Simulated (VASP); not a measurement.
OSZICAR of a VASP run on CsPbCl3 (cubic perovskite):

### OSZICAR
```
       N       E                     dE             d eps       ncg     rms          rms(c)
DAV:   1     0.538520704626E+03    0.53852E+03   -0.19528E+04   590   0.167E+03
DAV:   2     0.125190464884E+03   -0.41333E+03   -0.40453E+03   686   0.463E+02
DAV:   3     0.463175977333E+02   -0.78873E+02   -0.77656E+02   792   0.220E+02
DAV:   4     0.413634377192E+02   -0.49542E+01   -0.49165E+01   824   0.636E+01
DAV:   5     0.412338284566E+02   -0.12961E+00   -0.12925E+00   872   0.116E+01    0.699E+00
DAV:   6     0.424105567827E+02    0.11767E+01   -0.13701E+01   532   0.427E+01    0.360E+00
DAV:   7     0.450543806192E+02    0.26438E+01   -0.15657E+00   642   0.168E+01    0.177E+00
DAV:   8     0.448852734210E+02   -0.16911E+00   -0.12643E+00   568   0.884E+00    0.123E+00
DAV:   9     0.449144031969E+02    0.29130E-01   -0.21321E-01   600   0.455E+00    0.107E+00
DAV:  10     0.448233143533E+02   -0.91089E-01   -0.31604E-02   734   0.163E+00    0.439E-01
DAV:  11     0.448100276642E+02   -0.13287E-01   -0.41049E-02   540   0.228E+00    0.237E-01
DAV:  12     0.447584101197E+02   -0.51618E-01   -0.41651E-02   552   0.161E+00    0.106E-01
DAV:  13     0.447535957739E+02   -0.48143E-02   -0.13467E-03   656   0.387E-01    0.460E-02
DAV:  14     0.447511859371E+02   -0.24098E-02   -0.69735E-04   606   0.210E-01    0.306E-02
DAV:  15     0.447508757089E+02   -0.31023E-03   -0.44556E-04   608   0.228E-01    0.294E-02
DAV:  16     0.447505565946E+02   -0.31911E-03   -0.75341E-05   614   0.832E-02    0.123E-02
DAV:  17     0.447505481232E+02   -0.84713E-05   -0.14033E-05   620   0.313E-02    0.529E-03
DAV:  18     0.447505300743E+02   -0.18049E-04   -0.63265E-06   488   0.225E-02    0.215E-03
DAV:  19     0.447505266400E+02   -0.34343E-05   -0.75029E-07   428   0.863E-03    0.190E-03
DAV:  20     0.447505262990E+02   -0.34094E-06   -0.42653E-07   356   0.602E-03
   1 F= 0.44750526E+02 E0= 0.44750526E+02  d E =0.447505E+02
       N       E                     dE             d eps       ncg     rms          rms(c)
DAV:   1     0.441745458353E+02   -0.57598E+00   -0.17618E+01   690   0.476E+01    0.437E+00
DAV:   2     0.446436577951E+02    0.46911E+00   -0.11342E+00   660   0.940E+00    0.157E+00
DAV:   3     0.447206771848E+02    0.77019E-01   -0.31392E-01   620   0.637E+00    0.877E-01
DAV:   4     0.447129050633E+02   -0.77721E-02   -0.23743E-02   616   0.100E+00    0.622E-01
DAV:   5     0.447342364935E+02    0.21331E-01   -0.34716E-02   564   0.131E+00    0.220E-01
DAV:   6     0.447126303174E+02   -0.21606E-01   -0.12357E-02   524   0.650E-01    0.744E-02
DAV:   7     0.447121128787E+02   -0.51744E-03   -0.15435E-03   580   0.257E-01    0.688E-02
DAV:   8     0.447115717607E+02   -0.54112E-03   -0.36816E-04   542   0.161E-01    0.207E-02
DAV:   9     0.447115751699E+02    0.34092E-05   -0.49568E-05   634   0.979E-02    0.897E-03
DAV:  10     0.447115534736E+02   -0.21696E-04   -0.54970E-05   534   0.515E-02    0.759E-03
DAV:  11     0.447115540096E+02    0.53596E-06   -0.16246E-05   544   0.340E-02    0.336E-03
DAV:  12     0.447115477875E+02   -0.62221E-05   -0.39094E-06   530   0.271E-02    0.123E-03
DAV:  13     0.447115474020E+02   -0.38545E-06   -0.25809E-07   366   0.512E-03
   2 F= 0.44711547E+02 E0= 0.44711547E+02  d E =-.389789E-01
       N       E                     dE             d eps       ncg     rms          rms(c)
DAV:   1     0.446781179903E+02   -0.33430E-01   -0.10229E+00   682   0.109E+01    0.107E+00
DAV:   2     0.447062730256E+02    0.28155E-01   -0.68054E-02   664   0.231E+00    0.380E-01
DAV:   3     0.447106103585E+02    0.43373E-02   -0.17873E-02   634   0.153E+00    0.195E-01
DAV:   4     0.447102834687E+02   -0.32689E-03   -0.16458E-03   630   0.256E-01    0.132E-01
DAV:   5     0.447113131425E+02    0.10297E-02   -0.21470E-03   568   0.302E-01    0.531E-02
DAV:   6     0.447102547411E+02   -0.10584E-02   -0.61503E-04   528   0.141E-01    0.196E-02
DAV:   7     0.447102056550E+02   -0.49086E-04   -0.10657E-04   568   0.599E-02    0.169E-02
DAV:   8     0.447101922706E+02   -0.13384E-04   -0.16660E-05   568   0.336E-02    0.646E-03
DAV:   9     0.447101931080E+02    0.83736E-06   -0.28806E-06   550   0.222E-02
   3 F= 0.44710193E+02 E0= 0.44710193E+02  d E =-.403332E-01
```

Question: Which electronic solver shows in the log?

Answer: It is blocked Davidson (ALGO = Normal, or the opening steps of other solvers). The INCAR had ALGO = Normal.

Question: Can the final energy be trusted as converged?

Answer: The run converged. It stopped with EDIFF = 1E-6, NELM = 100, NSW = 60 and EDIFFG = -0.02 after 3 ionic steps (revTPSS meta-GGA, plane waves, VASP's PBE PAW potentials (set 64)). Energy and stress use the plane-wave basis of the starting cell.

The compound is CsPbCl3 in the cubic perovskite structure, the ideal cubic form; the compound distorts at low or room temperature. This run relaxes it. Symmetry was kept, so distortions that lower it aren't found. The start is an ideal cubic cell with a = 5.61 Å, not yet relaxed.
